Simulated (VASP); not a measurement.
```
GaInAs2
1.0
    4.14846     0.00000     0.00000
    0.00000     4.14846     0.00000
    0.00000     0.00000     5.89546
In Ga As
1 1 2
Direct
  0.00000   0.00000   0.50000
  0.50000   0.50000   0.00000
  0.50000   0.00000   0.76988
  0.00000   0.50000   0.23012
```

Computed with PBEsol GGA, VASP's PBE PAW potentials (set 64) (plane waves; VASP). Settings: 530 eV cut-off, 7×7×5 Γ-centred mesh, first-order Methfessel-Paxton smearing of 0.10 eV, potentials In_d Ga_d As.

Question: Give the elastic stiffness tensor with the ions relaxed (GPa, in the frame of the cell).

Answer: 
|  | xx | yy | zz | yz | xz | xy |
|---|---|---|---|---|---|---|
| xx | 107 | 30.6 | 47.1 | 0.0 | 0.0 | 0.0 |
| yy | 30.6 | 107 | 47.1 | 0.0 | 0.0 | 0.0 |
| zz | 47.1 | 47.1 | 92.4 | 0.0 | 0.0 | 0.0 |
| yz | 0.0 | 0.0 | 0.0 | 41.4 | 0.0 | 0.0 |
| xz | 0.0 | 0.0 | 0.0 | 0.0 | 41.4 | 0.0 |
| xy | 0.0 | 0.0 | 0.0 | 0.0 | 0.0 | 21.1 |

Question: Predict the Hill bulk modulus, Hill shear modulus, Young's modulus, Poisson's ratio.

Answer: 
```json
{
 "hill_bulk_modulus": "61.8 GPa",
 "hill_shear_modulus": "31.4 GPa",
 "Young's modulus": "806 kbar",
 "Poisson's ratio": "0.282"
}
```

The structure comes from a computed database's InGaAs2 entry (P-4m2); how it stands against other phases isn't given here. It was relaxed first.
